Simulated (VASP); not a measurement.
# Si (a cell with a defect) in VASP: further runs, part 2 of 2

VASP 6.6.1.

### 3 Single point, PBE

Contents of INCAR:

```
PREC = Accurate
ENCUT = 400
EDIFF = 1E-6
ISMEAR = -1
SIGMA = 0.05
LREAL = False
LASPH = True
NELM = 120
ALGO = Normal
ISIF = 2
LWAVE = False
LCHARG = False
GGA = PE
NBANDS = 48
GGA_COMPAT = False
```

Contents of KPOINTS:

```
regular mesh
0
Gamma
  2 2 2
```

Contents of POSCAR:

```
Si
1.0
    0.0000000000      5.4300000000      5.4300000000
    5.4300000000      0.0000000000      5.4300000000
    5.4300000000      5.4300000000      0.0000000000
Si
17
Direct
   -0.0134793738      0.0376795580     -0.0140211786
    0.1267651013      0.1308190608      0.1263326888
    0.0022999079     -0.0026930939      0.4982752302
    0.1266516575      0.1309892265      0.6121962247
    0.0051079190      0.5093744015      0.0046029466
    0.1100276243      0.6671320442      0.1096679558
    0.0047956722      0.5095610497      0.4774361878
    0.1330627072      0.6254667587      0.6189441068
    0.4987207182     -0.0026954880      0.0018139042
    0.6127220994      0.1309160221      0.1261911602
    0.4986794659     -0.0025319521      0.4982365562
    0.6286917127      0.1111661142      0.6281812155
    0.4777988950      0.5095294659      0.0043563536
    0.6193813076      0.6254378453      0.1326363720
    0.5041508287      0.4845764273      0.5037355433
    0.6192474217      0.6255313996      0.6187735727
    0.8564143646      0.4279440147      0.8561366483
```

Potentials or basis: VASP PAW PBE potentials, release 64 (Si).

The run is started by

```
$ cat potpaw_PBE.64/Si/POTCAR > POTCAR
$ mpirun -np 1 vasp_std > vasp.out
```

OUTCAR:

```text
PREC = Accurate
   ENCUT = 400
   EDIFF = 1E-6
   ISMEAR = -1
   LREAL = False
   LASPH = True
   NELM = 120
   ISIF = 2
   GGA = PE

 ion  position               nearest neighbor table
   1  0.987  0.038  0.986-   6 2.32   2 2.35   4 2.35  10 2.35  17 2.45
   2  0.127  0.131  0.126-   3 2.33   9 2.33   1 2.35   5 2.37  17 2.94
   3  0.002  0.997  0.498-   8 2.33   2 2.33   4 2.33  12 2.34
   4  0.127  0.131  0.612-   3 2.33  11 2.33   1 2.35   7 2.37  17 2.94
   5  0.005  0.509  0.005-   6 2.32   2 2.37  17 2.39   8 2.42  14 2.42
   6  0.110  0.667  0.110-   5 2.32   7 2.32  13 2.32   1 2.32
   7  0.005  0.510  0.477-   6 2.32   4 2.37  17 2.39  16 2.42   8 2.42
   8  0.133  0.625  0.619-  15 2.33   3 2.33   5 2.42   7 2.42  17 2.59
   9  0.499  0.997  0.002-  14 2.33   2 2.33  10 2.33  12 2.34
  10  0.613  0.131  0.126-   9 2.33  11 2.33   1 2.35  13 2.37  17 2.94
  11  0.499  0.997  0.498-  16 2.33   4 2.33  10 2.33  12 2.34
  12  0.629  0.111  0.628-  15 2.34   3 2.34   9 2.34  11 2.34
  13  0.478  0.510  0.004-   6 2.32  10 2.37  17 2.39  16 2.42  14 2.42
  14  0.619  0.625  0.133-  15 2.33   9 2.33   5 2.42  13 2.42  17 2.59
  15  0.504  0.485  0.504-   8 2.33  16 2.33  14 2.33  12 2.34
  16  0.619  0.626  0.619-  15 2.33  11 2.33   7 2.42  13 2.42  17 2.59
  17  0.856  0.428  0.856-   5 2.39  13 2.39   7 2.39   1 2.45  14 2.59   8 2.59  16 2.59   2 2.94
                            10 2.94   4 2.94

  LATTYP: Found a face centered cubic cell.
 ALAT       =    10.8600000000

  Lattice vectors:

 A1 = (   0.0000000000,   5.4300000000,   5.4300000000)
 A2 = (   5.4300000000,   0.0000000000,   5.4300000000)
 A3 = (   5.4300000000,   5.4300000000,   0.0000000000)

Analysis of symmetry for initial positions (statically):
=====================================================================
 Subroutine PRICEL returns:
 Original cell was already a primitive cell.

 Routine SETGRP: Setting up the symmetry group for a
 face centered cubic supercell.

 Subroutine GETGRP returns: Found  1 space group operations
 (whereof  1 operations were pure point group operations)
 out of a pool of 48 trial point group operations.

The static configuration has the point symmetry C_1 .

[... 151 lines left out ...]
   LHFCALC =     F    Hartree Fock is set to
   AEXX    =    0.0000 exact exchange contribution
   IVDW    =     0    specifies the selected vdW correction
   LEPSILON=     F    determine dielectric tensor
   LRPA    =     F    only Hartree local field effects (RPA)
 non-spin polarized calculation
  energy-cutoff  :      400.00
  volume of cell :      320.21
 maximum number of plane-waves:      5817
   NGX = 25   NGY = 25   NGZ = 25

 number of electron      68.0000001 magnetization

 Free energy of the ion-electron system (eV)
  ---------------------------------------------------
  ext. energy  EPLUGINS =         0.00000000
  ---------------------------------------------------
  free energy    TOTEN  =       -87.90434166 eV

  energy without entropy =      -87.86109719  energy(sigma->0) =      -87.88271943

 E-fermi :   6.8701     XC(G=0):  -9.6815

 val. band max:        6.7622686363   @ k =   0.0000   0.0000   0.0000
 cond. band min:       6.9012339496   @ k =   0.5000   0.0000   0.5000
 fundamental gap:      0.1389653133
 Fermi energy:         6.8700989283

 k-point     1 :       0.0000    0.0000    0.0000
  band No.  band energies     occupation
      1      -6.3010      2.00000
      2      -3.8206      2.00000
      3      -3.6329      2.00000
      4      -3.6323      2.00000
      5      -3.5293      2.00000
      6      -2.7620      2.00000
[... 381 lines left out ...]
     45      10.1440      0.00000
     46      10.3075      0.00000
 [bands above 46 left out]

------------------------ aborting loop because EDIFF is reached ----------------------------------------

  FORCE on cell =-STRESS in cart. coord.  units (eV):
  Direction    XX          YY          ZZ          XY          YZ          ZX
  --------------------------------------------------------------------------------------
  -------------------------------------------------------------------------------------
  Total       10.1003872     10.0887966     10.0975518      0.3098122      0.3132859     -0.3082411
  in kB       50.5381246     50.4801299     50.5239375      1.5501710      1.5675521     -1.5423098
  external PRESSURE =      50.5140640 kB  Pullay stress =       0.0000000 kB

 VOLUME and BASIS-vectors are now :
 -----------------------------------------------------------------------------
  energy-cutoff  :      400.00
  volume of cell :      320.21
      direct lattice vectors                 reciprocal lattice vectors
     0.000000000  5.430000000  5.430000000    -0.092081031  0.092081031  0.092081031
     5.430000000  0.000000000  5.430000000     0.092081031 -0.092081031  0.092081031
     5.430000000  5.430000000  0.000000000     0.092081031  0.092081031 -0.092081031

 POSITION                                       TOTAL-FORCE (eV/Angst)
 -----------------------------------------------------------------------------------
      5.55847     10.71067      5.56141        -0.085896      0.083723     -0.088324
      1.39633      1.37432      1.39868        -0.005747     -0.035940     -0.003318
      8.12101      2.71812      5.42787         0.023671     -0.020780      0.031644
      4.03550      4.01194      1.39899         0.036503      0.008086     -0.001057
      2.79090      0.05273      2.79364        -0.014353     -0.094724     -0.016251
      4.21802      1.19295      4.21998        -0.061566      0.062524     -0.060653
[... 9 lines left out ...]
      6.75658      6.72245      6.75915         0.024950     -0.029106      0.023417
      6.97256      9.29915      6.97407        -0.156935      0.152281     -0.155235
 -----------------------------------------------------------------------------------
    total drift:                                0.000052      0.000115      0.000041

  FREE ENERGIE OF THE ION-ELECTRON SYSTEM (eV)
  ---------------------------------------------------
  free  energy   TOTEN  =       -87.9043416636 eV

  energy  without entropy=      -87.8610971895  energy(sigma->0) =      -87.88271943
```

OSZICAR:

```text
N       E                     dE             d eps       ncg     rms          rms(c)
DAV:   1     0.140591606151E+03    0.14059E+03   -0.22399E+04   768   0.949E+02
DAV:   2    -0.760371292530E+02   -0.21663E+03   -0.20508E+03   920   0.159E+02
DAV:   3    -0.892385163908E+02   -0.13201E+02   -0.12915E+02   992   0.352E+01
DAV:   4    -0.895087825936E+02   -0.27027E+00   -0.26933E+00   968   0.615E+00
DAV:   5    -0.895146293169E+02   -0.58467E-02   -0.58434E-02   936   0.878E-01    0.146E+01
DAV:   6    -0.883569781418E+02    0.11577E+01   -0.88856E-01   896   0.283E+00    0.884E+00
DAV:   7    -0.878957177649E+02    0.46126E+00   -0.12085E+00   872   0.323E+00    0.864E-01
DAV:   8    -0.879020031963E+02   -0.62854E-02   -0.62233E-02   896   0.897E-01    0.435E-01
DAV:   9    -0.879033575132E+02   -0.13543E-02   -0.62407E-03   896   0.268E-01    0.196E-01
DAV:  10    -0.879041078890E+02   -0.75038E-03   -0.90466E-04   896   0.105E-01    0.897E-02
DAV:  11    -0.879043242918E+02   -0.21640E-03   -0.24175E-04   912   0.584E-02    0.246E-02
DAV:  12    -0.879043390491E+02   -0.14757E-04   -0.17728E-05   936   0.157E-02    0.864E-03
DAV:  13    -0.879043415382E+02   -0.24891E-05   -0.43218E-06   896   0.742E-03    0.227E-03
DAV:  14    -0.879043416636E+02   -0.12544E-06   -0.22362E-07   576   0.186E-03
   1 F= -.87904342E+02 E0= -.87882719E+02  d E =-.432445E-01
```

stdout:

```text
POSCAR found type information on POSCAR Si
 POSCAR found :  1 types and      17 ions
 scaLAPACK will be used
 -----------------------------------------------------------------------------
|                                                                             |
|                                                                             |
|     You have a (more or less) 'large supercell' and for larger cells it     |
|     might be more efficient to use real-space projection operators.         |
|     Therefore, try LREAL= Auto in the INCAR file.                           |
|     Mind: For very accurate calculation, you might also keep the            |
|     reciprocal projection scheme (i.e. LREAL=.FALSE.).                      |
|                                                                             |
 -----------------------------------------------------------------------------

 LDA part: xc-table for (Slater+PW92), standard interpolation
 POSCAR, INCAR and KPOINTS ok, starting setup
 FFT: planning ... GRIDC
 FFT: planning ... GRID_SOFT
 FFT: planning ... GRID
 WAVECAR not read
 entering main loop
```

Run time: 92 s. Hardware: 1 thread of Intel Xeon (Emerald Rapids), shared host; peak memory 0.34 GiB.

What came out:

```yaml
Free_energy: -87.9043 eV
Pressure: 5.1 GPa
Largest_force: 0.268 eV/Å
Band_gap_on_the_k_mesh: zero (bands 34 and 35 overlap by 0.14 eV)
```

Forces in eV/Å, atoms in the order of the input:
```
Si  -0.086  0.084 -0.088
Si  -0.006 -0.036 -0.003
Si   0.024 -0.021  0.032
Si   0.037  0.008 -0.001
Si  -0.014 -0.095 -0.016
Si  -0.062  0.063 -0.061
Si   0.092  0.017 -0.016
Si   0.019 -0.022  0.027
Si   0.031 -0.019  0.024
Si  -0.001  0.006  0.036
Si   0.019 -0.032  0.021
Si   0.032 -0.036  0.029
Si  -0.016  0.018  0.092
Si   0.027 -0.024  0.020
Si   0.036 -0.034  0.037
Si   0.025 -0.029  0.023
Si  -0.157  0.152 -0.155
```

Caveat: the k points lie up to 0.50 Å⁻¹ apart.

The gap in the log of VASP goes by the Fermi energy; the results here count the filled bands.